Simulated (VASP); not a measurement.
# CaHg3 (Pm-3m) in VASP: single point with r2SCAN

Aim: the single point of CaHg3 with r2SCAN.

All numbers are computed with VASP 6.6.1; they aren't measurements. Logs are shortened: lines on timing, memory, paths and dates and some standing lists are left out, and cuts for length are marked.

## (1) The cell of the first run

The structure is cubic, space group Pm-3m (No. 221). The conventional cell has a = 4.628 Å, b = 4.628 Å, c = 4.628 Å, α = 90.00°, β = 90.00°, γ = 90.00°. Hg (site symmetry 4/mmm) has 8 Hg at 3.27 Å and 4 Ca at 3.27 Å within 4.3 Å. Ca (site symmetry m-3m) has 12 Hg at 3.27 Å within 4.3 Å.

## (2) Single point, r2SCAN

Contents of POSCAR:

```
CaHg3
1.0
    4.6280470000      0.0000000000      0.0000000000
    0.0000000000      4.6280470000      0.0000000000
    0.0000000000      0.0000000000      4.6280470000
Hg Ca
3 1
Direct
    0.0000000000      0.5000000000      0.5000000000
    0.5000000000      0.0000000000      0.5000000000
    0.5000000000      0.5000000000      0.0000000000
    0.0000000000      0.0000000000      0.0000000000
```

Contents of INCAR.step1:

```
PREC = Accurate ; ENCUT = 550
ISMEAR = -1 ; SIGMA = 0.1
LREAL = F ; LASPH = T
NELM = 120 ; NBANDS = 31
GGA = PE ; ALGO = Normal
EDIFF = 1E-5 ; LWAVE = T
LCHARG = F ; GGA_COMPAT = F
```

Contents of INCAR.step2:

```
PREC = Accurate ; ENCUT = 550
EDIFF = 1E-6 ; ISMEAR = -1
SIGMA = 0.1 ; LREAL = F
LASPH = T ; NELM = 120
ALGO = Normal ; ISIF = 2
LWAVE = F ; LCHARG = F
METAGGA = R2SCAN ; LMIXTAU = T
NBANDS = 31 ; ISTART = 1
GGA_COMPAT = F
```

Contents of KPOINTS:

```
Automatic mesh
0
Gamma
  7 7 7
```

Potentials or basis: VASP PAW PBE potentials, release 64 (Hg, Ca_sv).

The run is started by

```
$ cat potpaw_PBE.64/Hg/POTCAR potpaw_PBE.64/Ca_sv/POTCAR > POTCAR
$ cp INCAR.step1 INCAR
$ mpirun -np 1 vasp_std > vasp.out
$ cp INCAR.step2 INCAR
$ mpirun -np 1 vasp_std > vasp.out
```

OUTCAR:

```text
PREC = Accurate
   ENCUT = 550
   EDIFF = 1E-6
   ISMEAR = -1
   LREAL = F
   LASPH = T
   NELM = 120
   ISIF = 2
   METAGGA = R2SCAN
   ISTART = 1

 ion  position               nearest neighbor table
   1  0.000  0.500  0.500-   2 3.27   3 3.27   4 3.27   3 3.27   4 3.27   2 3.27   4 3.27   4 3.27
                             2 3.27   3 3.27   3 3.27   2 3.27
   2  0.500  0.000  0.500-   1 3.27   3 3.27   4 3.27   3 3.27   4 3.27   1 3.27   3 3.27   3 3.27
                             1 3.27   4 3.27   4 3.27   1 3.27
   3  0.500  0.500  0.000-   1 3.27   2 3.27   4 3.27   1 3.27   2 3.27   2 3.27   4 3.27   2 3.27
                             1 3.27   4 3.27   1 3.27   4 3.27
   4  0.000  0.000  0.000-   1 3.27   2 3.27   3 3.27   1 3.27   2 3.27   1 3.27   3 3.27   1 3.27
                             2 3.27   3 3.27   2 3.27   3 3.27

  LATTYP: Found a simple cubic cell.
 ALAT       =     4.6280470000

  Lattice vectors:

 A1 = (   4.6280470000,   0.0000000000,   0.0000000000)
 A2 = (   0.0000000000,   4.6280470000,   0.0000000000)
 A3 = (   0.0000000000,   0.0000000000,   4.6280470000)

Analysis of symmetry for initial positions (statically):
=====================================================================
 Subroutine PRICEL returns:
 Original cell was already a primitive cell.

 Routine SETGRP: Setting up the symmetry group for a
 simple cubic supercell.

 Subroutine GETGRP returns: Found 48 space group operations
 (whereof 48 operations were pure point group operations)
 out of a pool of 48 trial point group operations.

The static configuration has the point symmetry O_h .

Analysis of symmetry for dynamics (positions and initial velocities):
=====================================================================
 Subroutine PRICEL returns:
 Original cell was already a primitive cell.

 Routine SETGRP: Setting up the symmetry group for a
 simple cubic supercell.

 Subroutine GETGRP returns: Found 48 space group operations
 (whereof 48 operations were pure point group operations)
 out of a pool of 48 trial point group operations.

The dynamic configuration has the point symmetry O_h .

 Subroutine INISYM returns: Found 48 space group operations
 (whereof 48 operations are pure point group operations),
 and found     1 'primitive' translations

----------------------------------------------------------------------------------------

                                     Primitive cell

  volume of cell :      99.1273

  direct lattice vectors                    reciprocal lattice vectors
     4.628047000  0.000000000  0.000000000     0.216073864  0.000000000  0.000000000
     0.000000000  4.628047000  0.000000000     0.000000000  0.216073864  0.000000000
     0.000000000  0.000000000  4.628047000     0.000000000  0.000000000  0.216073864

  length of vectors
     4.628047000  4.628047000  4.628047000     0.216073864  0.216073864  0.216073864

  position of ions in fractional coordinates (direct lattice)
     0.000000000  0.500000000  0.500000000
     0.500000000  0.000000000  0.500000000
     0.500000000  0.500000000  0.000000000
     0.000000000  0.000000000  0.000000000

  ion indices of the primitive-cell ions
   primitive index   ion index
                 1           1
                 2           2
                 3           3
                 4           4

----------------------------------------------------------------------------------------

 KPOINTS: Automatic mesh

Automatic generation of k-mesh.
 Grid dimensions read from file:
 generate k-points for:    7    7    7

 Generating k-lattice:

  Cartesian coordinates                     Fractional coordinates (reciprocal lattice)
     0.030867695  0.000000000  0.000000000     0.142857143  0.000000000  0.000000000
     0.000000000  0.030867695  0.000000000     0.000000000  0.142857143  0.000000000
     0.000000000  0.000000000  0.030867695     0.000000000  0.000000000  0.142857143

  Length of vectors
     0.030867695  0.030867695  0.030867695

  Shift w.r.t. Gamma in fractional coordinates (k-lattice)
     0.000000000  0.000000000  0.000000000

 Subroutine IBZKPT returns following result:
 ===========================================

 Found     20 irreducible k-points:

 Following reciprocal coordinates:
            Coordinates               Weight
  0.000000  0.000000  0.000000      1.000000
  0.142857  0.000000  0.000000      6.000000
  0.285714  0.000000  0.000000      6.000000
  0.428571  0.000000  0.000000      6.000000
  0.142857  0.142857  0.000000     12.000000
  0.285714  0.142857  0.000000     24.000000
[... 12 lines left out ...]
  0.428571  0.428571  0.285714     24.000000
  0.428571  0.428571  0.428571      8.000000
   k-points           NKPTS =     20   k-points in BZ     NKDIM =     20   number of bands    NBANDS=     31
   number of dos      NEDOS =    301   number of ions     NIONS =      4
   total plane-waves  NPLWV =  46656
   dimension x,y,z NGX =    36 NGY =   36 NGZ =   36
   dimension x,y,z NGXF=    72 NGYF=   72 NGZF=   72
   ions per type =               3   1
   NGX,Y,Z   is equivalent  to a cutoff of  12.93, 12.93, 12.93 a.u.
   NGXF,Y,Z  is equivalent  to a cutoff of  25.86, 25.86, 25.86 a.u.
 SYSTEM =  unknown system
   PREC   = accura    normal or accurate (medium, high low for compatibility)
   ISTART =      1    job   : 0-new  1-cont  2-samecut
   ICHARG =      0    charge: 1-file 2-atom 10-const
   ISPIN  =      1    spin polarized calculation?
   LNONCOLLINEAR =      F non collinear calculations
   LSORBIT =      F    spin-orbit coupling
   LASPH  =      T    aspherical Exc in radial PAW
   ENCUT  =  550.0 eV  40.42 Ry    6.36 a.u.   8.85  8.85  8.85*2*pi/ulx,y,z
   NELM   =    120;   NELMIN=  2; NELMDL=  0     # of ELM steps
   EDIFF  = 0.1E-05   stopping-criterion for ELM
   LREAL  =      F    real-space projection
   EDIFFG = 0.1E-04   stopping-criterion for IOM
   NSW    =      0    number of steps for IOM
   IBRION =     -1    ionic relax: 0-MD 1-quasi-New 2-CG
   NFREE  =      0    steps in history (QN), initial steepest desc. (CG)
   ISIF   =      2    stress and relaxation
   ISYM   =      2    0-nonsym 1-usesym 2-fastsym
   POTIM  = 0.5000    time-step for ionic-motion
   TEBEG  =    0.0;   TEEND  =   0.0 temperature during run
   PSTRESS=    0.0 pullay stress
   NELECT =      46.0000    total number of electrons
   NUPDOWN=      -1.0000    fix difference up-down
   EMIN   =  10.00;   EMAX   =-10.00  energy-range for DOS
   EFERMI =   0.00;   METHOD = LEGACY
   ISMEAR =    -1;   SIGMA  =   0.10  broadening in eV -4-tet -1-fermi 0-gaus
   EFERMI_NEDOS =   21; number of points for ismear=-14 and -15
   IALGO  =     38    algorithm
   IMIX   =      4    mixing-type and parameters
     AMIX     =   0.40;   BMIX     =  1.00
     AMIX_MAG =   1.60;   BMIX_MAG =  1.00
  volume/ion in A,a.u.               =      24.78       167.24
  Fermi-wavevector in a.u.,A,eV,Ry     =   1.267447  2.395127 21.856684  1.606421
  Thomas-Fermi vector in A             =   2.400594
   LORBIT       =      0    0 simple, 1 ext, 2 COOP (PROOUT), +10 PAW based schemes
   METAGGA = R2SCAN    functional components
   LHFCALC =     F    Hartree Fock is set to
   AEXX    =    0.0000 exact exchange contribution
   IVDW    =     0    specifies the selected vdW correction
   LEPSILON=     F    determine dielectric tensor
   LRPA    =     F    only Hartree local field effects (RPA)
 non-spin polarized calculation
  energy-cutoff  :      550.00
  volume of cell :       99.13
 maximum number of plane-waves:      2945
 NGX is ok and might be reduce to    36
   NGX = 17   NGY = 17   NGZ = 17

 number of electron      45.9999993 magnetization

 Free energy of the ion-electron system (eV)
  ---------------------------------------------------
  ext. energy  EPLUGINS =         0.00000000
  ---------------------------------------------------
  free energy    TOTEN  =      -156.76542341 eV

  energy without entropy =     -156.71342245  energy(sigma->0) =     -156.73942293

 E-fermi :   3.3217     XC(G=0): -10.9866

 val. band max:        3.2707962028   @ k =   0.4286   0.4286   0.2857
 cond. band min:       3.3253615991   @ k =   0.0000   0.0000   0.0000
 fundamental gap:      0.0545653962
 Fermi energy:         3.3216964138

 k-point     1 :       0.0000    0.0000    0.0000
  band No.  band energies     occupation
      1     -40.1759      2.00000
      2     -20.3160      2.00000
      3     -20.3160      2.00000
      4     -20.3160      2.00000
      5      -5.6241      2.00000
      6      -5.0836      2.00000
[... 23 lines left out ...]
     30       7.7977      0.00000
     31       9.1432      0.00000

 k-point     2 :       0.1429    0.0000    0.0000
  band No.  band energies     occupation
      1     -40.1758      2.00000
      2     -20.3199      2.00000
      3     -20.3162      2.00000
      4     -20.3162      2.00000
      5      -5.4645      2.00000
      6      -5.0499      2.00000
[... 23 lines left out ...]
     30       7.9159      0.00000
     31       9.6249      0.00000

 k-point     3 :       0.2857    0.0000    0.0000
  band No.  band energies     occupation
      1     -40.1756      2.00000
      2     -20.3288      2.00000
      3     -20.3167      2.00000
      4     -20.3167      2.00000
      5      -5.0960      2.00000
      6      -4.9906      2.00000
[... 23 lines left out ...]
     30       8.0476      0.00000
     31       9.5954      0.00000

 k-point     4 :       0.4286    0.0000    0.0000
  band No.  band energies     occupation
      1     -40.1753      2.00000
      2     -20.3359      2.00000
      3     -20.3170      2.00000
      4     -20.3170      2.00000
      5      -4.9340      2.00000
      6      -4.9212      2.00000
[... 499 lines left out ...]
     30       7.7676      0.00000
     31       8.5720      0.00000

 k-point    19 :       0.4286    0.4286    0.2857
  band No.  band energies     occupation
      1     -40.1747      2.00000
      2     -20.3297      2.00000
      3     -20.3291      2.00000
      4     -20.3242      2.00000
      5      -5.0098      2.00000
      6      -4.9086      2.00000
[... 23 lines left out ...]
     30       8.1028      0.00000
     31       8.2861      0.00000

 k-point    20 :       0.4286    0.4286    0.4286
  band No.  band energies     occupation
      1     -40.1746      2.00000
      2     -20.3284      2.00000
      3     -20.3276      2.00000
      4     -20.3276      2.00000
      5      -5.0752      2.00000
      6      -5.0136      2.00000
[... 23 lines left out ...]
     30       8.1638      0.00000
     31       8.1638      0.00000

------------------------ aborting loop because EDIFF is reached ----------------------------------------

  FORCE on cell =-STRESS in cart. coord.  units (eV):
  Direction    XX          YY          ZZ          XY          YZ          ZX
  --------------------------------------------------------------------------------------
  -------------------------------------------------------------------------------------
  Total        0.5065048      0.5065048      0.5065048      0.0000000      0.0000000     -0.0000000
  in kB        8.1865494      8.1865494      8.1865494      0.0000000      0.0000000     -0.0000000
  external PRESSURE =       8.1865494 kB  Pullay stress =       0.0000000 kB

 VOLUME and BASIS-vectors are now :
 -----------------------------------------------------------------------------
  energy-cutoff  :      550.00
  volume of cell :       99.13
      direct lattice vectors                 reciprocal lattice vectors
     4.628047000  0.000000000  0.000000000     0.216073864  0.000000000  0.000000000
     0.000000000  4.628047000  0.000000000     0.000000000  0.216073864  0.000000000
     0.000000000  0.000000000  4.628047000     0.000000000  0.000000000  0.216073864

 POSITION                                       TOTAL-FORCE (eV/Angst)
 -----------------------------------------------------------------------------------
      0.00000      2.31402      2.31402         0.000000      0.000000      0.000000
      2.31402      0.00000      2.31402         0.000000      0.000000      0.000000
      2.31402      2.31402      0.00000         0.000000      0.000000      0.000000
      0.00000      0.00000      0.00000         0.000000      0.000000      0.000000
 -----------------------------------------------------------------------------------
    total drift:                                0.000000      0.000000      0.000000

  FREE ENERGIE OF THE ION-ELECTRON SYSTEM (eV)
  ---------------------------------------------------
  free  energy   TOTEN  =      -156.7654234088 eV

  energy  without entropy=     -156.7134224462  energy(sigma->0) =     -156.73942293
```

It took 2.8 min on 1 thread of Intel Xeon (Emerald Rapids), shared host; peak memory 0.25 GiB.

Results:

```
Free energy            : -156.7654 eV
Pressure               : 0.8 GPa
Band gap on the k mesh : zero (bands 23 and 24 overlap by 1.78 eV)
```

Levels at points of the mesh, in eV from the Fermi level:
```
           k point  band 21  band 22  band 23  band 24  band 25  band 26
(0.00, 0.00, 0.00)    -1.23    -1.23     0.00     0.00     0.00     3.80
```

Caveat: the PAW data sets were made with another functional, which shifts forces and pressure a little; spin-orbit coupling is left out, which moves the levels of the heavy elements.

The gap in the log of VASP goes by the Fermi energy; the results here count the filled bands.